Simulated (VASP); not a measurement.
All values below come from PW91 GGA, VASP's PBE PAW potentials (set 64) (plane waves; VASP).

VASP input:

### KPOINTS
```
k-points along high-symmetry lines
10
Line-mode
Reciprocal
  0.000000   0.000000   0.000000 ! GAMMA
 -0.000000   0.500000   0.000000 ! M

 -0.000000   0.500000   0.000000 ! M
 -0.333333   0.666667   0.000000 ! K

 -0.333333   0.666667   0.000000 ! K
  0.000000   0.000000   0.000000 ! GAMMA

  0.000000   0.000000   0.000000 ! GAMMA
  0.000000   0.000000   0.500000 ! A

  0.000000   0.000000   0.500000 ! A
 -0.000000   0.500000   0.500000 ! L

 -0.000000   0.500000   0.500000 ! L
 -0.333333   0.666667   0.500000 ! H

 -0.333333   0.666667   0.500000 ! H
  0.000000   0.000000   0.500000 ! A

 -0.000000   0.500000   0.500000 ! L
 -0.000000   0.500000   0.000000 ! M

 -0.333333   0.666667   0.500000 ! H
 -0.333333   0.666667   0.000000 ! K
```

### INCAR
```
ALGO = Normal
EDIFF = 1E-7
ENCUT = 520
GGA = 91
ICHARG = 11
ISMEAR = 0
LASPH = .TRUE.
LCHARG = .FALSE.
LMAXMIX = 4
LORBIT = 11
LREAL = .FALSE.
LWAVE = .FALSE.
NELM = 100
PREC = Accurate
SIGMA = 0.05
SYSTEM = ZrB2
```

**POSCAR**
```
ZrB2
3.5525860
  0.4461625087  -0.7727762658   0.0000000000
  0.4461625087   0.7727762658   0.0000000000
  0.0000000000   0.0000000000   0.9999999670
Zr B
1 2
direct
  0.0000000000   0.0000000000   0.0000000000
  0.3333330000   0.6666670000   0.5000000000
  0.6666670000   0.3333330000   0.5000000000
```

POTCAR, in this order: Zr_sv B (PBE.64 set). Program: vasp_std. Read from the step before: CHGCAR.

Output of the run:

### OSZICAR
```
       N       E                     dE             d eps       ncg     rms          rms(c)
DAV:   1     0.112560214352E+03    0.11256E+03   -0.10115E+04  2340   0.138E+03
DAV:   2    -0.186558139468E+02   -0.13122E+03   -0.12709E+03  2815   0.337E+02
DAV:   3    -0.238614435932E+02   -0.52056E+01   -0.51510E+01  3890   0.567E+01
DAV:   4    -0.239490373675E+02   -0.87594E-01   -0.87257E-01  2774   0.699E+00
DAV:   5    -0.239514017012E+02   -0.23643E-02   -0.23641E-02  3610   0.845E-01
DAV:   6    -0.239514311290E+02   -0.29428E-04   -0.29427E-04  2888   0.863E-02
DAV:   7    -0.239514314800E+02   -0.35101E-06   -0.35148E-06  3500   0.796E-03
DAV:   8    -0.239514314827E+02   -0.26919E-08   -0.25499E-08  2154   0.845E-04
   1 F= -.23951431E+02 E0= -.23950331E+02  d E =-.220057E-02
```

File OUTCAR:
```
 val. band max:       10.7430601577   @ k =   0.0000   0.0000   0.2778

 cond. band min:      10.8142483563   @ k =   0.0000   0.0000   0.5000



 k-point     1 :       0.0000    0.0000    0.0000
  band No.  band energies     occupation
      1     -38.1135      2.00000
      2     -16.3961      2.00000
      3     -15.8338      2.00000
      4     -15.8338      2.00000
      5      -2.2409      2.00000
      6       7.8497      2.00000
      7       7.8497      2.00000
      8       7.8760      2.00000
      9       8.0591      2.00000
     10      13.7917      0.00000
     11      13.7917      0.00000
     12      14.5122      0.00000
     13      14.5123      0.00000

 k-point     2 :       0.0000    0.0556    0.0000
  band No.  band energies     occupation
      1     -38.1100      2.00000
      2     -16.3909      2.00000
      3     -15.8641      2.00000
      4     -15.8403      2.00000
      5      -2.1792      2.00000
      6       7.6611      2.00000
      7       7.8512      2.00000
      8       7.9380      2.00000
      9       7.9895      2.00000
     10      13.7525      0.00000
     11      13.8950      0.00000
     12      14.0985      0.00000
     13      14.2403      0.00000

 k-point     3 :       0.0000    0.1111    0.0000
  band No.  band energies     occupation
      1     -38.1000      2.00000
      2     -16.3761      2.00000
      3     -15.9503      2.00000
      4     -15.8591      2.00000
      5      -1.9975      2.00000
      6       7.1614      2.00000
      7       7.8033      2.00000
      8       7.8483      2.00000
      9       8.1055      2.00000
     10      13.4141      0.00000
     11      13.6426      0.00000
     12      13.8912      0.00000
     13      14.1443      0.00000

 k-point     4 :       0.0000    0.1667    0.0000
  band No.  band energies     occupation
      1     -38.0846      2.00000
      2     -16.3534      2.00000
      3     -16.0801      2.00000
      4     -15.8878      2.00000
...
```

The density is held fixed in this step, so its total energy and stress have no physical meaning.

The compound is ZrB2 in the AlB2 type structure. It was relaxed first. It is a metal: the small distance between the two band edges printed comes from the finite set of k-points and is no band gap.
